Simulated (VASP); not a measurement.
Here is the system:

```
BeCl2
1.0
   -2.52548     4.70985     2.56527
    2.52548    -4.70985     2.56527
    2.52548     4.70985    -2.56527
Be Cl
2 4
Direct
  0.25000   0.25000   0.00000
  0.75000   0.75000   0.00000
  0.61573   0.28446   0.90019
  0.38427   0.71554   0.09981
  0.88427   0.78446   0.66874
  0.11573   0.21554   0.33126
```

Computed with LDA (Ceperley-Alder, Perdew-Zunger), VASP's LDA PAW potentials (set 64) (plane waves; VASP). Settings: 400 eV cut-off, 6×6×6 Γ-centred mesh, Gaussian smearing of 0.010 eV, potentials Be Cl.

### Question
Give the electronic dielectric tensor ε∞ (DFPT, local fields included).

### Answer

```
2.75  0.00  0.00
0.00  2.78  0.00
0.00  0.00  3.09
```

### Question
Give the Born effective charges.

### Answer

| atom | Z*xx | Z*yy | Z*zz | mean |
|---|---|---|---|---|
| Be1 | 1.29 | 1.31 | 2.22 | 1.60 |
| Be2 | 1.29 | 1.31 | 2.22 | 1.60 |
| Cl3 | -0.65 | -0.65 | -1.11 | -0.80 |
| Cl4 | -0.65 | -0.65 | -1.11 | -0.80 |
| Cl5 | -0.65 | -0.65 | -1.11 | -0.80 |
| Cl6 | -0.65 | -0.65 | -1.11 | -0.80 |

### Question
And the static tensor with the ions free?

### Answer

```
3.26  0.00  0.00
0.00  3.28  0.00
0.00  0.00  4.98
```

### Question
Which frequencies do the optical Γ-point modes have (no LO-TO splitting)?

### Answer
74, 145, 165, 165, 167, 171, 278, 279, 336, 448, 448, 511, 597, 605, 700 cm⁻¹.

The structure comes from a computed database's BeCl2 entry (Ibam). It was relaxed first, which changed the volume by -13 %.
